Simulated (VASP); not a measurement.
Given:

```
Au16H
1.0
    5.87648     0.00000     0.00000
    0.00000     5.87648     0.00000
    0.00000     0.00000    20.49133
Au H
16 1
Direct
  0.25000   0.25000   0.34791
  0.75000   0.25000   0.34791
  0.25000   0.75000   0.34791
  0.75000   0.75000   0.34791
  0.00000   0.00000   0.44930
  0.50000   0.00000   0.44930
  0.00000   0.50000   0.44930
  0.50000   0.50000   0.44930
  0.25000   0.25000   0.55070
  0.75000   0.25000   0.55070
  0.25000   0.75000   0.55070
  0.75000   0.75000   0.55070
  0.00000   0.00000   0.65209
  0.50000   0.00000   0.65209
  0.00000   0.50000   0.65209
  0.50000   0.50000   0.65209
  0.25000   0.00000   0.71434
```

Computed with PBE GGA, VASP's PBE PAW potentials (set 64) (plane waves; VASP). Numerical set-up: PREC = Normal, EDIFF = 1E-5, 400 eV cut-off, 5×5×1 Γ-centred mesh, first-order Methfessel-Paxton smearing of 0.10 eV, potentials Au H.

The ions are relaxed. Predict the relaxed structure.

```
Au16H
1.0
    5.87648     0.00000     0.00000
    0.00000     5.87648     0.00000
    0.00000     0.00000    20.49133
Au H
16 1
Direct
  0.25000   0.25119   0.35068
  0.75000   0.24888   0.34916
  0.25000   0.74881   0.35068
  0.75000   0.75112   0.34916
  0.99999   0.00000   0.44976
  0.50001   0.00000   0.44976
  0.99464   0.50000   0.45032
  0.50536   0.50000   0.45032
  0.25000   0.24808   0.54935
  0.75000   0.24532   0.55255
  0.25000   0.75192   0.54935
  0.75000   0.75468   0.55255
  0.99409   0.00000   0.65569
  0.50591   0.00000   0.65569
  0.00153   0.50000   0.64876
  0.49847   0.50000   0.64876
  0.25000   0.00000   0.70182
```

How much energy does the relaxation gain?

The energy (σ→0) changes by -13.2 meV/atom, in 11 ionic steps.

The cell is a thin slab with vacuum, built from Au (fcc): (100) face, H adsorbed.
